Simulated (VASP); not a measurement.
VASP ran on this input.

File POSCAR:
```
Na
1
   -2.1726000000     2.1726000000     2.1726000000
    2.1726000000    -2.1726000000     2.1726000000
    2.1726000000     2.1726000000    -2.1726000000
Na
1
Direct
  0.0000000000   0.0000000000   0.0000000000
```

### KPOINTS
```
Automatic mesh
0
Gamma
9 9 9
0 0 0
```

INCAR:
```
SYSTEM = Na
PREC = Accurate
ENCUT = 180
EDIFF = 1E-6
NELM = 100
ALGO = Normal
LREAL = .FALSE.
LASPH = .TRUE.
ISMEAR = 1
SIGMA = 0.1
GGA = PE
LWAVE = .FALSE.
LCHARG = .FALSE.
ISIF = 3
IBRION = 2
NSW = 40
EDIFFG = -0.01
```

POTCAR, in this order: Na_pv (PBE.64 set). Program: vasp_std.

What VASP printed:

**standard output**
```
 POSCAR found type information on POSCAR Na
 POSCAR found :  1 types and       1 ions
 Reading from existing POTCAR
 Reading from existing POTCAR
 LDA part: xc-table for (Slater+PW92), standard interpolation
 POSCAR, INCAR and KPOINTS ok, starting setup
 WAVECAR not read
 entering main loop
       N       E                     dE             d eps       ncg     rms          rms(c)
DAV:   1     0.636682720620E+01    0.63668E+01   -0.28316E+03   672   0.331E+02
DAV:   2    -0.450036941402E+00   -0.68169E+01   -0.68169E+01   567   0.718E+01
DAV:   3    -0.500384064833E+00   -0.50347E-01   -0.50347E-01   651   0.747E+00
DAV:   4    -0.500601228543E+00   -0.21716E-03   -0.21716E-03   581   0.397E-01
DAV:   5    -0.500603431320E+00   -0.22028E-05   -0.22028E-05   623   0.348E-02    0.121E+00
DAV:   6    -0.446767743919E+00    0.53836E-01   -0.10931E-01   490   0.517E+00    0.502E-01
DAV:   7    -0.444947410869E+00    0.18203E-02   -0.37551E-02   504   0.300E+00    0.115E-01
DAV:   8    -0.445915954096E+00   -0.96854E-03   -0.12474E-04   525   0.972E-02    0.145E-02
DAV:   9    -0.445917852905E+00   -0.18988E-05   -0.21091E-05   602   0.723E-02    0.396E-03
DAV:  10    -0.445917726683E+00    0.12622E-06   -0.28062E-06   525   0.230E-02
   1 F= -.44591773E+00 E0= -.44585252E+00  d E =-.445918E+00
 curvature:   0.00 expect dE= 0.000E+00 dE for cont linesearch  0.000E+00
 trial: gam= 0.00000 g(F)=  0.586E-64 g(S)=  0.181E+02 ort = 0.000E+00 (trialstep = 0.100E+01)
 search vector abs. value=  0.181E+02
 bond charge predicted
       N       E                     dE             d eps       ncg     rms          rms(c)

 -----------------------------------------------------------------------------
|                                                                             |
|     EEEEEEE  RRRRRR   RRRRRR   OOOOOOO  RRRRRR      ###     ###     ###     |
|     E        R     R  R     R  O     O  R     R     ###     ###     ###     |
|     E        R     R  R     R  O     O  R     R     ###     ###     ###     |
|     EEEEE    RRRRRR   RRRRRR   O     O  RRRRRR       #       #       #      |
|     E        R   R    R   R    O     O  R   R                               |
|     E        R    R   R    R   O     O  R    R      ###     ###     ###     |
|     EEEEEEE  R     R  R     R  OOOOOOO  R     R     ###     ###     ###     |
|                                                                             |
|     ERROR FEXCP: supplied Exchange-correletion table                        |
|      is too small, maximal index : 4393                                     |
|                                                                             |
|       ---->  I REFUSE TO CONTINUE WITH THIS SICK JOB ... BYE!!! <----       |
|                                                                             |
 -----------------------------------------------------------------------------
```

Task: Read the log: what went wrong, and how is it fixed?

Result: The cause: ENCUT is too low for a cell relaxation, so a large false (Pulay) stress makes the first step shrink the cell far too much, and the electron density outgrows the exchange-correlation table. VASP stops with an error: ERROR FEXCP: supplied Exchange-correletion table is too small, maximal index : 4393 ----> I REFUSE TO CONTINUE WITH THIS SICK JOB ... BYE!!! <---- To mend it, set ENCUT = 400.

The mended run (PBE GGA, plane waves, VASP's PBE PAW potentials (set 64)) converges, and its OSZICAR ends with
```
   3 F= -.13200898E+01 E0= -.13200156E+01  d E =-.138255E-01
```

The compound is Na in the bcc structure. The input cell is the unrelaxed start; the mended run relaxes it.
